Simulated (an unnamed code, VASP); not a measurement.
## Cross-check of Zn12CO (Zn(0001)) between VASP and the unnamed code

One calculation is typed for both programs; each brings its own data sets and cutoff. How far apart do they land?

Calculated with the unnamed code; plane waves, with VASP 6.6.1 beside it; single point at RPBE.

## (1) The structure

The cell holds 14 atoms: 12 Zn, 1 C and 1 O. Cell: a = 5.382 Å, b = 5.382 Å, c = 20.116 Å, α = 90.0°, β = 90.0°, γ = 60.0°. It derives from Zn. As first built, before any earlier steps moved the atoms (in the runner's words): CO over the hcp site of Zn(0001). Vacuum lies along c.

Coordinates:

```cif
data_structure
_symmetry_space_group_name_H-M 'P 1'
_symmetry_Int_Tables_number 1
_cell_length_a 5.3824
_cell_length_b 5.3824
_cell_length_c 20.1163
_cell_angle_alpha 90.000
_cell_angle_beta 90.000
_cell_angle_gamma 60.000
_cell_volume 504.69
loop_
_atom_site_label
_atom_site_type_symbol
_atom_site_fract_x
_atom_site_fract_y
_atom_site_fract_z
_atom_site_occupancy
Zn1 Zn 0.00000 0.00000 0.37283 1
Zn2 Zn 0.50000 0.00000 0.37283 1
Zn3 Zn 0.00000 0.50000 0.37283 1
Zn4 Zn 0.50000 0.50000 0.37283 1
Zn5 Zn 0.83333 0.33333 0.50000 1
Zn6 Zn 0.33333 0.33333 0.50000 1
Zn7 Zn 0.83333 0.83333 0.50000 1
Zn8 Zn 0.33333 0.83333 0.50000 1
Zn9 Zn 0.00000 0.00000 0.62114 1
Zn10 Zn 0.50806 0.98388 0.62944 1
Zn11 Zn 0.98388 0.50806 0.62944 1
Zn12 Zn 0.50806 0.50806 0.62944 1
C13 C 0.33333 0.33333 0.70494 1
O14 O 0.33333 0.33333 0.76411 1
```

## (2) VASP: single point, RPBE

A single point gives forces, pressure and levels at one fixed geometry, so differences don't come from the geometry; what else differs is listed under the comparison.

Lines of VASP's logs that name or quote its potential files are left out.

File INCAR:

```
SYSTEM = Zn12CO
PREC = Normal
ENCUT = 440
EDIFF = 1E-06
NELM = 120
ISMEAR = 1
SIGMA = 0.15
LREAL = Auto
ALGO = Fast
GGA = RP
NBANDS = 95
LORBIT = 11
LWAVE = .FALSE.
LCHARG = .FALSE.
KPAR = 4
IDIPOL = 3
LDIPOL = .TRUE.
DIPOL = 0.5 0.5 0.534
LVHAR = .TRUE.
LVACPOTAV = .TRUE.
NEDOS = 1500
```

File POSCAR:

```
Zn12CO
1.0
    5.3823666566      0.0000000000      0.0000000000
    2.6911833283      4.6612662571      0.0000000000
    0.0000000000      0.0000000000     20.1163194799
Zn C O
12 1 1
Selective dynamics
Direct
    0.0000000000      0.0000000000      0.3728316200  F F F
    0.5000000000      0.0000000000      0.3728316200  F F F
    0.0000000000      0.5000000000      0.3728316200  F F F
    0.5000000000      0.5000000000      0.3728316200  F F F
    0.8333333300      0.3333333300      0.5000000000  F F F
    0.3333333300      0.3333333300      0.5000000000  F F F
    0.8333333300      0.8333333300      0.5000000000  F F F
    0.3333333300      0.8333333300      0.5000000000  F F F
    0.0000000000      0.0000000000      0.6211443579  T T T
    0.5080596969      0.9838806061      0.6294403861  T T T
    0.9838806061      0.5080596969      0.6294403861  T T T
    0.5080596969      0.5080596969      0.6294403861  T T T
    0.3333333300      0.3333333300      0.7049448293  T T T
    0.3333333300      0.3333333300      0.7641144221  T T T
```

File KPOINTS:

```
Automatic mesh
0
Gamma
6 6 1
0 0 0
```

PAW data sets: Zn, C and O (PBE family, release 64).

Launch:

```sh
$ mpirun -np 4 vasp_std
```

Numbers of over 12 decimals in the logs are rounded to 6 here.

Output:

```text
[banner, memory and clock lines left out]
running    4 mpi-ranks, on    1 nodes
 distrk:  each k-point on    1 cores,    4 groups
 distr:  one band on    1 cores,    1 groups

 POSCAR found type information on POSCAR ZnC O
 POSCAR found :  3 types and      14 ions
|                                                                             |
|               ----> ADVICE to this user running VASP <----                  |
|                                                                             |
|     You enforced a specific xc type in the INCAR file but a different       |
|     [... a line on the potential file left out ...]
|     I HOPE YOU KNOW WHAT YOU ARE DOING!                                     |
|                                                                             |

 LDA part: xc-table for (Slater+PW92), standard interpolation
 POSCAR, INCAR and KPOINTS ok, starting setup
 FFT: planning ... GRIDC
 FFT: planning ... GRID_SOFT
 FFT: planning ... GRID
 WAVECAR not read
 entering main loop
       N       E                     dE             d eps       ncg     rms          rms(c)
DAV:   1     0.111154901541E+04    0.11115E+04   -0.66110E+04  1362   0.165E+03
DAV:   2     0.131937221386E+03   -0.97961E+03   -0.93921E+03  1330   0.403E+02
DAV:   3    -0.146253420812E+02   -0.14656E+03   -0.14335E+03  1441   0.158E+02
DAV:   4    -0.247183826004E+02   -0.10093E+02   -0.96789E+01  1532   0.369E+01
DAV:   5    -0.249552183196E+02   -0.23684E+00   -0.23620E+00  1454   0.422E+00    0.130E+01
RMM:   6    -0.276160686034E+02   -0.26609E+01   -0.12027E+01  1502   0.153E+01    0.126E+01
RMM:   7    -0.221727205741E+02    0.54433E+01   -0.21564E+00  1531   0.452E+00    0.671E+00
RMM:   8    -0.219326637806E+02    0.24006E+00   -0.51191E-01  1518   0.281E+00    0.432E+00
RMM:   9    -0.220676644198E+02   -0.13500E+00   -0.71958E-01  1598   0.219E+00    0.256E+00
RMM:  10    -0.217822110318E+02    0.28545E+00   -0.82506E-02  1495   0.102E+00    0.706E-01
RMM:  11    -0.217683973732E+02    0.13814E-01   -0.32837E-02  1503   0.441E-01    0.392E-01
RMM:  12    -0.217653711886E+02    0.30262E-02   -0.99936E-03  1571   0.245E-01    0.149E-01
RMM:  13    -0.217653865280E+02   -0.15339E-04   -0.20180E-03  1534   0.137E-01    0.831E-02
RMM:  14    -0.217653524168E+02    0.34111E-04   -0.41508E-04  1535   0.759E-02    0.328E-02
RMM:  15    -0.217654570312E+02   -0.10461E-03   -0.14541E-04  1560   0.407E-02    0.190E-02
RMM:  16    -0.217656170362E+02   -0.16001E-03   -0.67558E-05  1579   0.224E-02    0.183E-02
RMM:  17    -0.217657624145E+02   -0.14538E-03   -0.44367E-05  1493   0.160E-02    0.838E-03
RMM:  18    -0.217658667315E+02   -0.10432E-03   -0.23957E-05  1383   0.114E-02    0.350E-03
RMM:  19    -0.217658902559E+02   -0.23524E-04   -0.54616E-06  1175   0.618E-03    0.154E-03
RMM:  20    -0.217658962880E+02   -0.60320E-05   -0.13074E-06  1039   0.340E-03    0.117E-03
RMM:  21    -0.217658973097E+02   -0.10217E-05   -0.36708E-07   943   0.204E-03    0.903E-04
RMM:  22    -0.217658975506E+02   -0.24097E-06   -0.13346E-07   776   0.127E-03
|                                                                             |
|           W    W    AA    RRRRR   N    N  II  N    N   GGGG   !!!           |
|           W    W   A  A   R    R  NN   N  II  NN   N  G    G  !!!           |
|           W    W  A    A  R    R  N N  N  II  N N  N  G       !!!           |
|           W WW W  AAAAAA  RRRRR   N  N N  II  N  N N  G  GGG   !            |
|           WW  WW  A    A  R   R   N   NN  II  N   NN  G    G                |
|           W    W  A    A  R    R  N    N  II  N    N   GGGG   !!!           |
|                                                                             |
|     Did not find any points to average over, which means that no vacuum     |
|     field-free region was found. Please increase the size of  your cell     |
|     in the dimension of the dipole correction to obtain accurate            |
|     workfunction values.                                                    |
|                                                                             |

   1 F= -.21765898E+02 E0= -.21755986E+02  d E =-.297338E-01
```

OUTCAR, selected parts (step 2):

```text
ion  position               nearest neighbor table
   1  0.000  0.000  0.373-   2 2.69   2 2.69   3 2.69   4 2.69   3 2.69   4 2.69   8 2.99   5 2.99
                             7 2.99
   2  0.500  0.000  0.373-   1 2.69   1 2.69   3 2.69   4 2.69   4 2.69   3 2.69   7 2.99   6 2.99
                             8 2.99
   3  0.000  0.500  0.373-   4 2.69   4 2.69   1 2.69   2 2.69   2 2.69   1 2.69   6 2.99   7 2.99
                             5 2.99
   4  0.500  0.500  0.373-   3 2.69   3 2.69   1 2.69   2 2.69   1 2.69   2 2.69   5 2.99   8 2.99
                             6 2.99
   5  0.833  0.333  0.500-   6 2.69   6 2.69   7 2.69   8 2.69   7 2.69   8 2.69   9 2.89   4 2.99
                             1 2.99   3 2.99  12 3.01  11 3.01
   6  0.333  0.333  0.500-   5 2.69   5 2.69   7 2.69   8 2.69   8 2.69   7 2.69   3 2.99   2 2.99
                             4 2.99
   7  0.833  0.833  0.500-   8 2.69   8 2.69   5 2.69   6 2.69   6 2.69   5 2.69   9 2.89   2 2.99
                             3 2.99   1 2.99  10 3.01  11 3.01
   8  0.333  0.833  0.500-   7 2.69   7 2.69   5 2.69   6 2.69   5 2.69   6 2.69   9 2.89   1 2.99
                             4 2.99   2 2.99  12 3.01  10 3.01
   9  0.000  0.000  0.621-  10 2.70  11 2.70  12 2.70  12 2.70  10 2.70  11 2.70   8 2.89   5 2.89
                             7 2.89
  10  0.508  0.984  0.629-  13 2.23  12 2.56  11 2.56   9 2.70   9 2.70  11 2.82  12 2.82   7 3.01
                             8 3.01
  11  0.984  0.508  0.629-  13 2.23  12 2.56  10 2.56   9 2.70   9 2.70  12 2.82  10 2.82   7 3.01
                             5 3.01
  12  0.508  0.508  0.629-  13 2.23  11 2.56  10 2.56   9 2.70   9 2.70  11 2.82  10 2.82   5 3.01
                             8 3.01
  13  0.333  0.333  0.705-  14 1.19  11 2.23  10 2.23  12 2.23
  14  0.333  0.333  0.764-  13 1.19

  LATTYP: Found a hexagonal cell.
 ALAT       =     5.3823666566
 C/A-ratio  =     3.7374487402

 Subroutine GETGRP returns: Found  6 space group operations
 (whereof  6 operations were pure point group operations)

The static configuration has the point symmetry C_3v.

 Found      7 irreducible k-points:

   k-points           NKPTS =      7   k-points in BZ     NKDIM =      7   number of bands    NBANDS=     95

   dimension x,y,z NGX =    28 NGY =   28 NGZ =  108
   dimension x,y,z NGXF=    56 NGYF=   56 NGZF=  216

   ENCUT  =  440.0 eV  32.34 Ry    5.69 a.u.   9.21  9.21 34.41*2*pi/ulx,y,z

   NELECT =     154.0000    total number of electrons

 k-points in reciprocal lattice and weights: Automatic mesh
   0.00000000  0.00000000  0.00000000       0.028
   0.16666667 -0.00000000  0.00000000       0.167
   0.33333333 -0.00000000  0.00000000       0.167
   0.50000000  0.00000000  0.00000000       0.083
   0.33333333  0.16666667  0.00000000       0.167
   0.50000000  0.16666667  0.00000000       0.333
  -0.33333333  0.33333333  0.00000000       0.056

 dipolmoment           0.000000      0.000000      0.158467 electrons x Angstroem

 average (electrostatic) potential at core
       1 -41.2525       2 -41.2283       3 -41.2283       4 -41.2283       5 -41.4444
       6 -41.4310       7 -41.4444       8 -41.4444       9 -41.4263      10 -41.4976
      11 -41.4976      12 -41.4976      13 -58.7356      14 -79.3895

 E-fermi :  -1.2997

 k-point     1 :       0.0000    0.0000    0.0000
  band No.  band energies     occupation
    ...
     76      -2.5867      2.00000
     77      -2.5867      2.00000
     78      -1.6987      2.00110
     79      -1.6986      2.00110
     80      -1.3471      1.50578
     81      -0.8024     -0.00003
     82      -0.3378     -0.00000
     83      -0.3378     -0.00000
     84      -0.0687     -0.00000
     85       0.3541     -0.00000
    ...

 k-point     2 :       0.1667   -0.0000    0.0000
  band No.  band energies     occupation
    ...
     74      -3.0694      2.00000
     75      -2.4887      2.00000
     76      -2.1976      2.00000
     77      -1.9941      2.00000
     78      -1.3411      1.44758
     79      -1.2470      0.44364
     80      -0.9069     -0.00134
     81      -0.2917     -0.00000
     82      -0.2081     -0.00000
     83      -0.0238     -0.00000
    ...

 k-point     3 :       0.3333   -0.0000    0.0000
  band No.  band energies     occupation
    ...
     73      -3.6817      2.00000
     74      -3.5075      2.00000
     75      -2.9672      2.00000
     76      -1.9978      2.00000
     77      -1.7776      2.00006
     78      -0.7315     -0.00000
     79      -0.5540     -0.00000
     80      -0.2713     -0.00000
     81       0.3878     -0.00000
     82       0.7428     -0.00000
    ...

  Total       -1.7271968     -1.7271968     -0.0290801     -0.0000000      0.0000000      0.0000000
  in kB       -5.4831068     -5.4831068     -0.0923167     -0.0000000      0.0000000      0.0000000
  external PRESSURE =      -3.6861767 kB  Pullay stress =       0.0000000 kB

  energy-cutoff  :      440.00
  volume of cell :      504.69
      direct lattice vectors                 reciprocal lattice vectors
     5.382366657  0.000000000  0.000000000     0.185791876 -0.107266990  0.000000000
     2.691183328  4.661266257  0.000000000     0.000000000  0.214533980  0.000000000
     0.000000000  0.000000000 20.116319480     0.000000000  0.000000000  0.049710883

 POSITION                                       TOTAL-FORCE (eV/Angst)
 -----------------------------------------------------------------------------------
      0.00000      0.00000      7.50000         0.000000     -0.000000     -0.044372
      2.69118      0.00000      7.50000         0.000000      0.024087      0.000272
      1.34559      2.33063      7.50000         0.020860     -0.012043      0.000272
      4.03677      2.33063      7.50000        -0.020860     -0.012043      0.000272
      5.38237      1.55376     10.05816         0.000000      0.025652     -0.045764
      2.69118      1.55376     10.05816         0.000000     -0.000000      0.150622
      6.72796      3.88439     10.05816        -0.022215     -0.012826     -0.045764
      4.03677      3.88439     10.05816         0.022215     -0.012826     -0.045764
      0.00000      0.00000     12.49514         0.000000     -0.000000     -0.039858
      5.38237      4.58613     12.66202         0.000000      0.034880     -0.021072
      6.66289      2.36820     12.66202         0.030207     -0.017440     -0.021072
      4.10185      2.36820     12.66202        -0.030207     -0.017440     -0.021072
      2.69118      1.55376     14.18090         0.000000     -0.000000      0.027297
      2.69118      1.55376     15.37117         0.000000      0.000000      0.106003
 -----------------------------------------------------------------------------------
    total drift:                               -0.000148     -0.000085      0.029065

  FREE ENERGIE OF THE ION-ELECTRON SYSTEM (eV)
  ---------------------------------------------------
  free  energy   TOTEN  =       -21.7658975506 eV

  energy  without entropy=      -21.7361637905  energy(sigma->0) =      -21.75598630

 vacuum level on the upper side and lower side of the slab         3.740         2.596

 total charge
# of ion       s       p       d       tot
------------------------------------------
    1        0.596   0.377   9.714  10.687
    2        0.598   0.378   9.713  10.689
    3        0.598   0.378   9.713  10.689
    4        0.598   0.378   9.713  10.689
    5        0.593   0.410   9.716  10.719
    6        0.582   0.414   9.712  10.707
    7        0.593   0.410   9.716  10.719
    8        0.593   0.410   9.716  10.719
    9        0.595   0.383   9.717  10.695
   10        0.609   0.408   9.724  10.741
   11        0.609   0.408   9.724  10.741
   12        0.609   0.408   9.724  10.741
   13        0.942   1.526   0.000   2.467
   14        1.628   3.495   0.000   5.123
--------------------------------------------------
tot          9.744   9.782 116.601 136.128

[... 3 further parts left out ...]
```

[end of part 1 of 2]

[Lines on the potential files, build, host, timing and source positions are cut from VASP's logs without a mark.]

[Logs are printed without paths, hosts, clocks, repeated set-up lines and the standing remarks that a program may print on its own settings, such as how far it seeks lower states.]

[Hosts, paths, dates, database ids (printed as entryN), source tags and the programs' standing remarks are cut or masked in the printed files.]
